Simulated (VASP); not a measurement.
All values below come from PBEsol GGA, VASP's PBE PAW potentials (set 64) (plane waves; VASP 6.6.1).

A VASP calculation is set up with these files.

File KPOINTS:
```
kpoints
0
Gamma
5 5 2
```

**POSCAR**
```
PbI2
1
    4.5618719143     0.0000000000     0.0000000000
   -2.2809359572     3.9506972069    -0.0000000000
    0.0000000000     0.0000000000    14.3910751625
Pb I
2 4
Direct
  0.6666670000   0.3333330000   0.5000648201
  0.3333330000   0.6666670000   0.0000648201
  0.6666670000   0.3333330000   0.8718544349
  0.3333330000   0.6666670000   0.3718544349
  0.0000000000   0.0000000000   0.1280807450
  0.0000000000   0.0000000000   0.6280807450
```

**INCAR**
```
ALGO = Normal
EDIFF = 1E-6
EDIFFG = -0.02
ENCUT = 400
GGA = PS
IBRION = 2
ISIF = 3
ISMEAR = 0
LASPH = .TRUE.
LCHARG = .FALSE.
LMAXMIX = 4
LREAL = .FALSE.
LWAVE = .FALSE.
NELM = 100
NSW = 60
PREC = Accurate
SIGMA = 0.05
SYSTEM = PbI2
```

POTCAR, in this order: Pb_d I (PBE.64 set). Program: vasp_std.

Output

### OSZICAR
```
...
DAV:   2    -0.186674429765E+02    0.87461E-03   -0.26983E-03   905   0.516E-01    0.745E-02
DAV:   3    -0.186672473020E+02    0.19567E-03   -0.68988E-04   846   0.259E-01    0.304E-02
DAV:   4    -0.186672471734E+02    0.12867E-06   -0.26855E-05   931   0.374E-02    0.264E-02
DAV:   5    -0.186672464420E+02    0.73134E-06   -0.57294E-06   788   0.264E-02
   2 F= -.18667246E+02 E0= -.18667246E+02  d E =-.499032E-03
       N       E                     dE             d eps       ncg     rms          rms(c)
DAV:   1    -0.186780377252E+02   -0.10791E-01   -0.46103E-01   814   0.615E+00    0.523E-01
DAV:   2    -0.186701548424E+02    0.78829E-02   -0.24505E-02   886   0.154E+00    0.224E-01
DAV:   3    -0.186683867215E+02    0.17681E-02   -0.61663E-03   827   0.773E-01    0.912E-02
DAV:   4    -0.186683746034E+02    0.12118E-04   -0.21791E-04   962   0.989E-02    0.797E-02
DAV:   5    -0.186683551516E+02    0.19452E-04   -0.59884E-05   953   0.801E-02    0.233E-02
DAV:   6    -0.186683577749E+02   -0.26233E-05   -0.14935E-05   906   0.281E-02    0.595E-03
DAV:   7    -0.186683578145E+02   -0.39608E-07   -0.11244E-06   474   0.117E-02
   3 F= -.18668358E+02 E0= -.18668358E+02  d E =-.161040E-02
       N       E                     dE             d eps       ncg     rms          rms(c)
DAV:   1    -0.187080120024E+02   -0.39654E-01   -0.18541E+00   813   0.123E+01    0.106E+00
DAV:   2    -0.186761758401E+02    0.31836E-01   -0.99912E-02   877   0.309E+00    0.447E-01
DAV:   3    -0.186690783856E+02    0.70975E-02   -0.24528E-02   826   0.154E+00    0.184E-01
DAV:   4    -0.186690137875E+02    0.64598E-04   -0.84554E-04   971   0.190E-01    0.160E-01
DAV:   5    -0.186689201071E+02    0.93680E-04   -0.24755E-04   936   0.161E-01    0.447E-02
DAV:   6    -0.186689261266E+02   -0.60194E-05   -0.58404E-05   963   0.537E-02    0.118E-02
DAV:   7    -0.186689264128E+02   -0.28629E-06   -0.37632E-06   656   0.186E-02
   4 F= -.18668926E+02 E0= -.18668926E+02  d E =-.217900E-02
       N       E                     dE             d eps       ncg     rms          rms(c)
DAV:   1    -0.186717437987E+02   -0.28177E-02   -0.13137E-01   814   0.331E+00    0.278E-01
DAV:   2    -0.186695170097E+02    0.22268E-02   -0.68946E-03   879   0.825E-01    0.121E-01
DAV:   3    -0.186690058900E+02    0.51112E-03   -0.17938E-03   837   0.419E-01    0.478E-02
DAV:   4    -0.186689990351E+02    0.68549E-05   -0.67612E-05   913   0.583E-02    0.425E-02
DAV:   5    -0.186689887649E+02    0.10270E-04   -0.15318E-05   962   0.405E-02    0.137E-02
DAV:   6    -0.186689872862E+02    0.14786E-05   -0.27588E-06   549   0.147E-02    0.309E-03
DAV:   7    -0.186689873740E+02   -0.87825E-07   -0.11013E-06   420   0.140E-02
   5 F= -.18668987E+02 E0= -.18668987E+02  d E =-.223996E-02
       N       E                     dE             d eps       ncg     rms          rms(c)
DAV:   1    -0.186693492956E+02   -0.36201E-03   -0.35425E-02   660   0.113E+00    0.101E-01
DAV:   2    -0.186694242757E+02   -0.74980E-04   -0.22233E-03   810   0.284E-01    0.392E-02
DAV:   3    -0.186694005932E+02    0.23682E-04   -0.83096E-05   805   0.779E-02    0.262E-02
DAV:   4    -0.186693918854E+02    0.87078E-05   -0.21306E-05   897   0.386E-02    0.575E-03
DAV:   5    -0.186693907930E+02    0.10924E-05   -0.12578E-06   484   0.996E-03    0.328E-03
DAV:   6    -0.186693901277E+02    0.66524E-06   -0.65095E-07   459   0.632E-03
   6 F= -.18669390E+02 E0= -.18669390E+02  d E =-.402754E-03
       N       E                     dE             d eps       ncg     rms          rms(c)
DAV:   1    -0.186694968864E+02   -0.10609E-03   -0.45584E-02   660   0.128E+00    0.114E-01
DAV:   2    -0.186695930292E+02   -0.96143E-04   -0.28576E-03   818   0.323E-01    0.442E-02
DAV:   3    -0.186695626228E+02    0.30406E-04   -0.10691E-04   796   0.881E-02    0.294E-02
DAV:   4    -0.186695517514E+02    0.10871E-04   -0.27477E-05   913   0.440E-02    0.646E-03
DAV:   5    -0.186695504590E+02    0.12924E-05   -0.16582E-06   499   0.112E-02    0.388E-03
DAV:   6    -0.186695497031E+02    0.75594E-06   -0.79883E-07   475   0.700E-03
   7 F= -.18669550E+02 E0= -.18669550E+02  d E =-.562329E-03
       N       E                     dE             d eps       ncg     rms          rms(c)
DAV:   1    -0.186703429226E+02   -0.79246E-03   -0.42998E-02   660   0.154E+00    0.131E-01
DAV:   2    -0.186699669075E+02    0.37602E-03   -0.21488E-03   850   0.419E-01    0.612E-02
DAV:   3    -0.186698141515E+02    0.15276E-03   -0.41308E-04   834   0.200E-01    0.258E-02
DAV:   4    -0.186698070375E+02    0.71140E-05   -0.48094E-05   843   0.493E-02    0.128E-02
DAV:   5    -0.186698063827E+02    0.65478E-06   -0.61043E-06   776   0.239E-02
   8 F= -.18669806E+02 E0= -.18669806E+02  d E =-.256680E-03
       N       E                     dE             d eps       ncg     rms          rms(c)
DAV:   1    -0.186753000449E+02   -0.54930E-02   -0.38717E-01   660   0.462E+00    0.391E-01
DAV:   2    -0.186719219365E+02    0.33781E-02   -0.19563E-02   865   0.123E+00    0.183E-01
DAV:   3    -0.186705427578E+02    0.13792E-02   -0.35299E-03   807   0.578E-01    0.795E-02
DAV:   4    -0.186704624808E+02    0.80277E-04   -0.41683E-04   851   0.143E-01    0.389E-02
DAV:   5    -0.186704522787E+02    0.10202E-04   -0.57647E-05   960   0.670E-02    0.159E-02
DAV:   6    -0.186704548078E+02   -0.25291E-05   -0.11540E-05   747   0.250E-02    0.766E-03
DAV:   7    -0.186704545971E+02    0.21071E-06   -0.78031E-07   472   0.883E-03
   9 F= -.18670455E+02 E0= -.18670455E+02  d E =-.904894E-03
       N       E                     dE             d eps       ncg     rms          rms(c)
DAV:   1    -0.186907640556E+02   -0.20309E-01   -0.15558E+00   660   0.923E+00    0.789E-01
DAV:   2    -0.186770713000E+02    0.13693E-01   -0.79451E-02   848   0.243E+00    0.367E-01
DAV:   3    -0.186715351401E+02    0.55362E-02   -0.14179E-02   838   0.114E+00    0.160E-01
DAV:   4    -0.186711903363E+02    0.34480E-03   -0.15201E-03   843   0.266E-01    0.774E-02
DAV:   5    -0.186711436265E+02    0.46710E-04   -0.22336E-04   951   0.130E-01    0.315E-02
DAV:   6    -0.186711521028E+02   -0.84763E-05   -0.42555E-05   772   0.475E-02    0.148E-02
DAV:   7    -0.186711521092E+02   -0.64401E-08   -0.39201E-06   725   0.178E-02
  10 F= -.18671152E+02 E0= -.18671152E+02  d E =-.160241E-02
       N       E                     dE             d eps       ncg     rms          rms(c)
DAV:   1    -0.186738691096E+02   -0.27170E-02   -0.21073E-01   660   0.342E+00    0.289E-01
DAV:   2    -0.186720038034E+02    0.18653E-02   -0.10630E-02   834   0.914E-01    0.136E-01
DAV:   3    -0.186712493703E+02    0.75443E-03   -0.19666E-03   822   0.436E-01    0.581E-02
DAV:   4    -0.186712095529E+02    0.39817E-04   -0.23014E-04   858   0.107E-01    0.285E-02
DAV:   5    -0.186712043726E+02    0.51803E-05   -0.30370E-05   929   0.500E-02    0.120E-02
DAV:   6    -0.186712058469E+02   -0.14743E-05   -0.63421E-06   676   0.183E-02    0.560E-03
DAV:   7    -0.186712055817E+02    0.26527E-06   -0.45524E-07   391   0.719E-03
  11 F= -.18671206E+02 E0= -.18671206E+02  d E =-.165588E-02
       N       E                     dE             d eps       ncg     rms          rms(c)
DAV:   1    -0.186743195061E+02   -0.31137E-02   -0.44754E-01   760   0.366E+00    0.325E-01
DAV:   2    -0.186726216670E+02    0.16978E-02   -0.13757E-02   946   0.980E-01    0.161E-01
DAV:   3    -0.186716835549E+02    0.93811E-03   -0.16437E-03   888   0.358E-01    0.848E-02
DAV:   4    -0.186715326663E+02    0.15089E-03   -0.39475E-04   897   0.150E-01    0.300E-02
DAV:   5    -0.186715294837E+02    0.31826E-05   -0.68634E-05   943   0.655E-02    0.112E-02
DAV:   6    -0.186715302945E+02   -0.81082E-06   -0.51865E-06   681   0.182E-02
  12 F= -.18671530E+02 E0= -.18671530E+02  d E =-.324713E-03
```

OUTCAR:
```
------------------------ aborting loop because EDIFF is reached ----------------------------------------
  FORCE on cell =-STRESS in cart. coord.  units (eV):
  Direction    XX          YY          ZZ          XY          YZ          ZX
  --------------------------------------------------------------------------------------
  Total        0.0010407      0.0010407     -0.0131771     -0.0000000      0.0000000      0.0000000
  in kB        0.0065927      0.0065927     -0.0834730     -0.0000000      0.0000000      0.0000000
  external PRESSURE =      -0.0234292 kB  Pullay stress =       0.0000000 kB
  volume of cell :      252.92
      direct lattice vectors                 reciprocal lattice vectors
     4.539486917  0.000000000  0.000000000     0.220289213  0.127184029 -0.000000000
    -2.269743459  3.931311227 -0.000000000    -0.000000000  0.254368057  0.000000000
     0.000000000 -0.000000000 14.172254090    -0.000000000  0.000000000  0.070560406
  FREE ENERGIE OF THE ION-ELECTRON SYSTEM (eV)
  ---------------------------------------------------
  free  energy   TOTEN  =       -18.6715302945 eV

  energy  without entropy=      -18.6715302945  energy(sigma->0) =      -18.67153029

 reached required accuracy - stopping structural energy minimisation
```
(Selected blocks of OUTCAR.)

**CONTCAR**
```
PbI2
   1.00000000000000
     4.5394869169231411    0.0000000000002918    0.0000000000000000
    -2.2697434585110727    3.9313112269035391   -0.0000000000000000
     0.0000000000000000   -0.0000000000000000   14.1722540902894849
  Pb              I
     2     4
Direct
     0.6666669999999968    0.3333330000000032    0.5000750263381415
     0.3333330000000032    0.6666669999999968    0.0000750263381416
     0.6666669999999968    0.3333330000000032    0.8683758274282122
     0.3333330000000032    0.6666669999999968    0.3683758274282122
     0.0000000000000000    0.0000000000000000    0.1315491462336464
     0.0000000000000000    0.0000000000000000    0.6315491462336464
```

Energy and stress use the plane-wave basis of the starting cell.

The structure comes from a computed database's PbI2 entry (P6_3mc); how it stands against other phases isn't given here. This run relaxes it. Symmetry was kept, so distortions that lower it aren't found. The start is the result of an earlier pass.
